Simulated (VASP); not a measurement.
Calculation: PBEsol GGA, VASP's PBE PAW potentials (set 64) (plane waves; VASP).

The input files of a VASP run:

### INCAR
```
# general
SYSTEM   =  SnF4
PREC     =  Accurate
ENCUT    =  520
LREAL    =  F
LASPH    =  T

# electronic loop
EDIFF    =  1E-6
NELM     =  100
ALGO     =  Normal
LMAXMIX  =  4

# smearing
ISMEAR   =  0
SIGMA    =  0.05

# functional
GGA      =  PS

# ions
IBRION   =  2
NSW      =  60
ISIF     =  3
EDIFFG   =  -0.02

# output
LWAVE    =  F
LCHARG   =  F
```

**POSCAR**
```
SnF4
1
   -2.0511937759     2.0511937759     3.9941248705
    2.0511937759    -2.0511937759     3.9941248705
    2.0511937759     2.0511937759    -3.9941248705
Sn F
1 4
Direct
  1.0000000000   1.0000000000   1.0000000000
  0.7625648505   0.7625648505   0.0000000000
  0.2374351495   0.2374351495   0.0000000000
  0.5000000000   1.0000000000   0.5000000000
  1.0000000000   0.5000000000   0.5000000000
```

KPOINTS:
```
Automatic mesh
0
Gamma
7 7 7
0 0 0
```

POTCAR, in this order: Sn_d F (PBE.64 set). Program: vasp_std.

Without a dispersion term in the relaxation, distances and binding between the weakly bound layers, chains or molecules are unreliable, and so is what depends on them.

Task: Predict the energy per atom (σ→0), volume per atom.

Result: 
The energy per atom (σ→0) comes out as -4771 meV/atom. The volume per atom comes out as 13.48 Å³/atom.

OSZICAR:
```
...
   3 F= -.23854080E+02 E0= -.23854080E+02  d E =-.107990E-03
       N       E                     dE             d eps       ncg     rms          rms(c)
DAV:   1    -0.238545096393E+02   -0.42991E-03   -0.21300E-02  2006   0.159E+00    0.153E-01
DAV:   2    -0.238541663361E+02    0.34330E-03   -0.13889E-03  2097   0.321E-01    0.475E-02
DAV:   3    -0.238541188699E+02    0.47466E-04   -0.10444E-04  2626   0.218E-01    0.191E-02
DAV:   4    -0.238541080085E+02    0.10861E-04   -0.25477E-05  2763   0.143E-01    0.444E-03
DAV:   5    -0.238541076438E+02    0.36469E-06   -0.83273E-06  2216   0.293E-02
   4 F= -.23854108E+02 E0= -.23854108E+02  d E =-.275319E-04
```

The structure comes from a computed database's SnF4 entry (I4/mmm); how it stands against other phases isn't given here. This run relaxes it. Symmetry was kept, so distortions that lower it aren't found. The start is the result of an earlier pass.
